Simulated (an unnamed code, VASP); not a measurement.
# Sn (buckled honeycomb sheet of Sn) in two plane-wave programs, part 2 of 2

Aim: how closely do two programs agree when they are given the same cell, functional and k mesh? Of the first pair: The structure shown is the end of the unnamed-code relaxation below.

VASP 6.6.1 and the unnamed code.

So far. Step 4 (Differences): The largest component of a force difference here is 4 meV/Å. Where the cell holds vacuum, a pressure given here is an average over it and none of the material.

## 6. VASP: single point, PBE, start cell, pair 2

Level of this step: PBE; plane waves and PAW (Sn_d) (VASP).

The same cell, functional, mesh and smearing now go to VASP, with its own data sets.

INCAR

```
SYSTEM = Sn
PREC = Accurate
ENCUT = 400
EDIFF = 1E-06
NELM = 120
ISMEAR = -1
SIGMA = 0.05
LREAL = .FALSE.
ALGO = Normal
GGA = PE
NBANDS = 20
LORBIT = 11
LWAVE = .FALSE.
LCHARG = .FALSE.
ISIF = 2
LASPH = .TRUE.
GGA_COMPAT = .FALSE.
EFERMI = MIDGAP
```

POSCAR

```
Sn
1.0
    4.6599570000      0.0000000000      0.0000000000
   -2.3299790000      4.0356410000      0.0000000000
    0.0000000000      0.0000000000     13.7000000000
Sn
2
Direct
    0.3333333636      0.6666665841      0.5255474453
    0.6666666364      0.3333334159      0.4744525547
```

KPOINTS

```
Automatic mesh
0
Gamma
4 4 1
0 0 0
```

PAW data sets: Sn_d (PBE family, release 64).

On the command line:

```
> mpirun -np 1 vasp_std
```

Numbers of over 12 decimals in the logs are rounded to 6 here.

Log:

```text
[... set-up lines as in an earlier step ...]
 entering main loop
       N       E                     dE             d eps       ncg     rms          rms(c)
DAV:   1     0.170321572784E+03    0.17032E+03   -0.12645E+04   200   0.107E+03
DAV:   2     0.731569845390E+01   -0.16301E+03   -0.16005E+03   184   0.264E+02
DAV:   3    -0.629796499109E+01   -0.13614E+02   -0.13573E+02   188   0.105E+02
DAV:   4    -0.679405405612E+01   -0.49609E+00   -0.49599E+00   176   0.233E+01
[...]
DAV:  16    -0.670001913138E+01   -0.28014E-04   -0.11439E-06   140   0.385E-03    0.744E-04
DAV:  17    -0.670002166453E+01   -0.25332E-05   -0.67389E-08   136   0.151E-03    0.306E-04
DAV:  18    -0.670002251036E+01   -0.84583E-06   -0.38809E-08   124   0.143E-03
   1 F= -.67000225E+01 E0= -.66987972E+01  d E =-.245056E-02
```

From OUTCAR (step 6):

```text
  Total        0.7258944      0.7258944      0.2843991     -0.0000001      0.0000000      0.0000000
  in kB        4.5140777      4.5140774      1.7685761     -0.0000006      0.0000000      0.0000000
  external PRESSURE =       3.5989104 kB  Pullay stress =       0.0000000 kB

 POSITION                                       TOTAL-FORCE (eV/Angst)
 -----------------------------------------------------------------------------------
      0.00000      2.69043      7.20000         0.000000      0.000000      0.451781
      2.32998      1.34521      6.50000         0.000000     -0.000000     -0.451781
 -----------------------------------------------------------------------------------
    total drift:                                0.000000     -0.000000      0.000000

  FREE ENERGIE OF THE ION-ELECTRON SYSTEM (eV)
  ---------------------------------------------------
  free  energy   TOTEN  =        -6.7000225104 eV

  energy  without entropy=       -6.6975719514  energy(sigma->0) =       -6.69879723

[... 3 further parts left out ...]
[key lines of the parts left out:]
E-fermi :  -1.9748
```

## 7. Side by side

What differs besides the data sets and the points named for the pairs above, as far as they apply: the cutoff is 420 eV in the unnamed code and 400 eV in VASP. Total energies have different zeros and are not compared.

Forces (eV/Å; atoms numbered as in POSCAR):

```
atom       unnamed x, y, z          VASP x, y, z
 Sn1   0.000, 0.000, 0.447   0.000, 0.000, 0.452
 Sn2  0.000, 0.000, -0.447  0.000, 0.000, -0.452
```

The forces differ by 2.6 meV/Å r.m.s., which is 1.0 % of the r.m.s. force of 0.261 eV/Å (both taken over all components). Where the cell holds vacuum, a pressure given here is an average over it and none of the material.

## 8. The unnamed code: relaxation, PBE

This run makes the geometry at which the two programs are then compared.

The structure compared here is the end of the unnamed-code relaxation.

This is the run of step 5 again, met here at its other cell.

## 9. VASP: single point, PBE, cell relaxed in part, pair 3

The same cell, functional, mesh and smearing now go to VASP, with its own data sets.

INCAR, as its differences from that of step 6:

```diff
@@ -2,3 +2,3 @@
 PREC = Accurate
-ENCUT = 400
+ENCUT = 500
 EDIFF = 1E-06
```

POSCAR

```
Sn
1.0
    4.6862649347      0.0000002903      0.0000000000
   -2.3431327187      4.0584243371      0.0000000000
    0.0000000000      0.0000000000     13.7000000000
Sn
2
Direct
    0.3333333333      0.6666666667      0.5310798318
    0.6666666667      0.3333333333      0.4689201682
```

KPOINTS is that of step 6.

On the command line:

```
> mpirun -np 1 vasp_std
```

Log:

```text
[... set-up lines as in an earlier step ...]
 entering main loop
       N       E                     dE             d eps       ncg     rms          rms(c)
DAV:   1     0.188275211030E+03    0.18828E+03   -0.13282E+04   176   0.117E+03
DAV:   2     0.100664392895E+02   -0.17821E+03   -0.17475E+03   180   0.292E+02
DAV:   3    -0.622888655511E+01   -0.16295E+02   -0.16249E+02   180   0.114E+02
DAV:   4    -0.683617288542E+01   -0.60729E+00   -0.60713E+00   176   0.249E+01
[...]
DAV:  17    -0.674048423504E+01   -0.29550E-05   -0.14433E-07   128   0.255E-03    0.315E-04
DAV:  18    -0.674048700924E+01   -0.27742E-05   -0.12465E-07   136   0.193E-03    0.264E-04
DAV:  19    -0.674048712061E+01   -0.11138E-06   -0.86216E-09   136   0.107E-03
   1 F= -.67404871E+01 E0= -.67398933E+01  d E =-.118770E-02
```

OUTCAR, selected parts (step 9):

```text
  Total       -0.0070543     -0.0070543     -0.0160635     -0.0000000      0.0000000     -0.0000000
  in kB       -0.0433773     -0.0433773     -0.0987744     -0.0000000      0.0000000     -0.0000000
  external PRESSURE =      -0.0618430 kB  Pullay stress =       0.0000000 kB

 POSITION                                       TOTAL-FORCE (eV/Angst)
 -----------------------------------------------------------------------------------
     -0.00000      2.70562      7.27579         0.000000     -0.000000      0.007336
      2.34313      1.35281      6.42421        -0.000000      0.000000     -0.007336
 -----------------------------------------------------------------------------------
    total drift:                                0.000000      0.000000      0.000000

  FREE ENERGIE OF THE ION-ELECTRON SYSTEM (eV)
  ---------------------------------------------------
  free  energy   TOTEN  =        -6.7404871206 eV

  energy  without entropy=       -6.7392994252  energy(sigma->0) =       -6.73989327

[... 1 part as in an earlier step ...]

[... 2 further parts left out ...]
[key lines of the parts left out:]
E-fermi :  -1.7033
```

## 10. Comparison

Compared:

```csv
quantity,unnamed code,VASP,difference
pressure (GPa),0.01,-0.01,+0.01
gap on the k mesh (eV),0.448,0.437,+0.011
```

The largest component of a force difference here is 6 meV/Å. A gap on the mesh is an upper bound, since the band edges may lie between its points. Where the cell holds vacuum, a pressure given here is an average over it and none of the material.

## 11. Results

```
difference in pressure (single point, PBE, cell relaxed in part, pair 1)          : 0.013 GPa
r.m.s. force difference (single point, PBE, start cell, pair 2)                   : 1.0 % of the r.m.s. force
difference in gap on the k mesh (single point, PBE, cell relaxed in part, pair 3) : 0.011 eV
```

**Reading.** The r.m.s. force difference is 1.0 % of the r.m.s. force (single point, PBE, start cell, pair 2), within the 3 % picked in this series as the mark of a large difference. How closely two codes agree says nothing of how well the functional describes the real material.

[Lines on the potential files, build, host, timing and source positions are cut from VASP's logs without a mark.]

[Logs are printed without paths, hosts, clocks, repeated set-up lines and the standing remarks that a program may print on its own settings, such as how far it seeks lower states.]

[Hosts, paths, dates, database ids (printed as entryN), source tags and the programs' standing remarks are cut or masked in the printed files.]

[VASP runs that did not converge can be left out without a line of their own.]
